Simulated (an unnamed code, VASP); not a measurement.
# Hf36F (F/Hf(0001)): VASP beside the unnamed code, part 2 of 2

One calculation is typed for both programs; each brings its own data sets. How far apart do they land? Of the first pair: The structure shown is the start of the unnamed-code relaxation below; VASP solves that cell, so the two are compared at the walk's first step.

VASP 6.6.1 and the unnamed code.

So far. Step 5 (unnamed code: relaxation, PBE): This is the run of step 2 again, met here at its other cell.

### Step 6. VASP: single point, PBE, relaxed atoms in a fixed cell, pair 2

Level of this step: PBE; plane waves and PAW (Hf_pv, F) (VASP).

The same cell, functional, mesh and smearing now go to VASP, with its own data sets.

INCAR

```
SYSTEM = Hf36F
PREC = Accurate
ENCUT = 520
EDIFF = 1E-06
NELM = 120
ISMEAR = -1
SIGMA = 0.1
LREAL = Auto
ALGO = Normal
GGA = PE
NBANDS = 212
LASPH = .TRUE.
LORBIT = 11
LWAVE = .FALSE.
LCHARG = .FALSE.
ISIF = 2
LDIPOL = .TRUE.
IDIPOL = 3
DIPOL = 0.5 0.5 0.479
LVHAR = .TRUE.
GGA_COMPAT = .FALSE.
NELMDL = -8
KPAR = 4
```

POSCAR

```
Hf36F
1.0
    9.6000000000      0.0000000000      0.0000000000
    4.8000000000      8.3138438763      0.0000000000
    0.0000000000      0.0000000000     27.0657541454
Hf F
36 1
Direct
    0.2222222222      0.2222222222      0.3325235259
    1.0000000000      0.0000000000      0.4260439202
    0.2211207465      0.2211207465      0.5249634915
    0.9971766383      0.9971766383      0.6131047215
    0.2222222222      0.5555555556      0.3325235259
    1.0000000000      0.3333333333      0.4260439202
    0.2217183738      0.5558074798      0.5227504727
    0.9971766383      0.3389800567      0.6131047215
    0.2222222222      0.8888888889      0.3325235259
    1.0000000000      0.6666666667      0.4260439202
    0.2211207465      0.8910918402      0.5249634915
    0.0013399832      0.6659966751      0.6109792837
    0.5555555556      0.2222222222      0.3325235259
    0.3333333333      0.0000000000      0.4260439202
    0.5558074798      0.2217183738      0.5227504727
    0.3389800567      0.9971766383      0.6131047215
    0.5555555556      0.5555555556      0.3325235259
    0.3333333333      0.3333333333      0.4260439202
    0.5558074798      0.5558074798      0.5227504727
    0.3353532219      0.3353532219      0.6108255397
    0.5555555556      0.8888888889      0.3325235259
    0.3333333333      0.6666666667      0.4260439202
    0.5561260630      0.8886036352      0.5231342947
    0.3353532219      0.6626268895      0.6108255397
    0.8888888889      0.2222222222      0.3325235259
    0.6666666667      1.0000000000      0.4260439202
    0.8910918402      0.2211207465      0.5249634915
    0.6659966751      0.0013399832      0.6109792837
    0.8888888889      0.5555555556      0.3325235259
    0.6666666667      0.3333333333      0.4260439202
    0.8886036352      0.5561260630      0.5231342947
    0.6626268895      0.3353532219      0.6108255397
    0.8888888889      0.8888888889      0.3325235259
    0.6666666667      0.6666666667      0.4260439202
    0.8886036352      0.8886036352      0.5231342947
    0.6659966751      0.6659966751      0.6109792837
    0.1111111111      0.1111111111      0.6584560195
```

KPOINTS

```
Automatic mesh
0
Gamma
4 4 1
0 0 0
```

PAW data sets: Hf_pv and F (PBE family, release 64).

On the command line:

```bash
> mpirun -np 4 vasp_std
```

Output:

```text
[... set-up lines as in an earlier step ...]
 entering main loop
       N       E                     dE             d eps       ncg     rms          rms(c)
DAV:   1     0.176496477032E+04    0.17650E+04   -0.19950E+05  2264   0.145E+03
DAV:   2    -0.198025768057E+03   -0.19630E+04   -0.19169E+04  1956   0.336E+02
DAV:   3    -0.362430324418E+03   -0.16440E+03   -0.15829E+03  2136   0.657E+01
DAV:   4    -0.375367373979E+03   -0.12937E+02   -0.12365E+02  2352   0.145E+01
[...]
DAV:  62    -0.347519027244E+03   -0.11441E-05   -0.26339E-07   992   0.415E-04    0.179E-03
DAV:  63    -0.347519028476E+03   -0.12321E-05   -0.23923E-07  1008   0.326E-04    0.197E-03
DAV:  64    -0.347519029011E+03   -0.53539E-06   -0.18988E-07   992   0.283E-04
   1 F= -.34751903E+03 E0= -.34665658E+03  d E =-.172490E+01
```

Parts of OUTCAR (step 6):

```text
  Total      -15.1103885    -15.1103885    -17.7436929      0.0000000      0.0000000      0.0000000
  in kB      -11.2070932    -11.2070932    -13.1601659      0.0000000      0.0000000      0.0000000
  external PRESSURE =     -11.8581174 kB  Pullay stress =       0.0000000 kB

 POSITION                                       TOTAL-FORCE (eV/Angst)
 -----------------------------------------------------------------------------------
      3.20000      1.84752      9.00000         0.007991      0.004613      0.704708
      0.00000      0.00000     11.53120        -0.008313     -0.004800     -0.585701
      3.18414      1.83836     14.20853         0.006113      0.003529      0.025755
     14.35934      8.29037     16.59414         0.037345      0.021561     -0.008210
      4.80000      4.61880      9.00000         0.000699     -0.000403      0.697189
      1.60000      2.77128     11.53120         0.000000      0.009599     -0.585701
      4.79637      4.62090     14.14864        -0.000380      0.000219      0.026710
     11.20000      2.81823     16.59414         0.000000     -0.043122     -0.008210
      6.40000      7.39008      9.00000         0.000000     -0.009227      0.704708
      3.20000      5.54256     11.53120         0.000684     -0.000395     -0.767918
      6.40000      7.40840     14.20853         0.000000     -0.007059      0.025755
      3.20965      5.53699     16.53662        -0.002875      0.001660     -0.048865
      6.40000      1.84752      9.00000         0.000000      0.000807      0.697189
      3.20000      0.00000     11.53120         0.008313     -0.004800     -0.585701
[...]
-----------------------------------------------------------------------------------
    total drift:                               -0.000002     -0.000001      0.014265

  FREE ENERGIE OF THE ION-ELECTRON SYSTEM (eV)
  ---------------------------------------------------
  free  energy   TOTEN  =      -347.5190290113 eV

  energy  without entropy=     -345.7941272499  energy(sigma->0) =     -346.65657813

[... 2 parts as in an earlier step ...]

[... 1 further part left out ...]
[key lines of the parts left out:]
E-fermi :  -0.7191
```

### Step 7. Differences

What differs besides the data sets and the points named for the pairs above, as far as they apply: the data sets hold 943 valence electrons in the unnamed code (on its default PAW (the set named soft_2) files) and 367 in VASP. Total energies have different zeros and are not compared.

Both answers:

| quantity | unnamed code | VASP | difference |
| --- | --- | --- | --- |
| work function, lower of the two faces (eV) | 4.19 | 4.19 | 0.00 |
| work function, higher of the two faces (eV) | 4.38 | 4.38 | 0.00 |

Forces on 10 of the 37 atoms, those with the largest forces and the largest differences (eV/Å; atoms numbered as in POSCAR):

| atom | unnamed code x, y, z | VASP x, y, z |
| --- | --- | --- |
| Hf1 | 0.008, 0.005, 0.668 | 0.008, 0.005, 0.705 |
| Hf4 | -0.009, -0.005, -0.001 | 0.037, 0.022, -0.008 |
| Hf9 | 0.000, -0.009, 0.668 | 0.000, -0.009, 0.705 |
| Hf10 | 0.000, 0.000, -0.751 | 0.001, 0.000, -0.768 |
| Hf13 | 0.000, 0.001, 0.661 | 0.000, 0.001, 0.697 |
| Hf16 | 0.009, -0.005, -0.001 | -0.037, 0.022, -0.008 |
| Hf25 | -0.008, 0.005, 0.668 | -0.008, 0.005, 0.705 |
| Hf26 | 0.000, 0.000, -0.751 | 0.000, 0.001, -0.768 |
| Hf34 | 0.000, 0.000, -0.751 | -0.001, 0.000, -0.768 |
| F37 | 0.000, 0.000, -0.013 | 0.000, 0.000, -0.142 |

The forces differ by 23 meV/Å r.m.s., which is 8.3 % of the r.m.s. force of 0.278 eV/Å (both taken over all components). Where the cell holds vacuum, a pressure given here is an average over it and none of the material.

### Step 8. Results

| Property | Result |
| --- | --- |
| r.m.s. force difference (single point, PBE, start cell, pair 1) | 6.2 % of the r.m.s. force |
| r.m.s. force difference (single point, PBE, relaxed atoms in a fixed cell, pair 2) | 8.3 % of the r.m.s. force |

The r.m.s. force difference is 8.3 % of the r.m.s. force (single point, PBE, relaxed atoms in a fixed cell, pair 2), beyond the 3 % picked in this series as the mark of a large difference. The data sets hold unlike numbers of valence electrons (943 in the unnamed code and 367 in VASP), so part of the differences may come from the potentials. What causes the difference of the single point, PBE, start cell, pair 1 pair stays open here. What causes the difference of the single point, PBE, relaxed atoms in a fixed cell, pair 2 pair stays open here. How closely two codes agree says nothing of how well the functional describes the real material.

[Lines on the potential files, build, host, timing and source positions are cut from VASP's logs without a mark.]

[Logs are printed without paths, hosts, clocks, repeated set-up lines and the standing remarks that a program may print on its own settings, such as how far it seeks lower states.]

[Hosts, paths, dates, database ids (printed as entryN), source tags and the programs' standing remarks are cut or masked in the printed files.]

[VASP runs that did not converge can be left out without a line of their own.]
